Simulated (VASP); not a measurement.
Given:

```
NbO2
1.0
    2.94663     0.00000     0.00000
   -1.47332     2.55186     0.00000
    0.00000     0.00000    14.77375
Nb O
1 2
Cartesian
  1.47332   0.85062   7.38688
  0.00000   1.70124   6.21711
  0.00000   1.70124   8.55665
```

Computed with PBEsol GGA, VASP's PBE PAW potentials (set 64) (plane waves; VASP 6.6.1). Run with 520 eV cut-off, 13×13×1 Γ-centred mesh, tetrahedra with Blöchl corrections, potentials Nb_sv O.

The cell holds a wide vacuum, so values per volume refer to the whole cell. The cores are frozen, which limits the accuracy of field gradients.

Task: Give the principal components of the electric field gradient (V/Å²) and the asymmetry η at each nucleus.

Result: 
| atom | Vxx | Vyy | Vzz | η |
|---|---|---|---|---|
| Nb1 | -4.3 | -4.3 | 8.5 | 0.00 |
| O2 | 19.5 | 19.5 | -39.0 | 0.00 |
| O3 | 19.5 | 19.5 | -39.0 | 0.00 |

The cell is a sheet with vacuum, built from a generated structure.
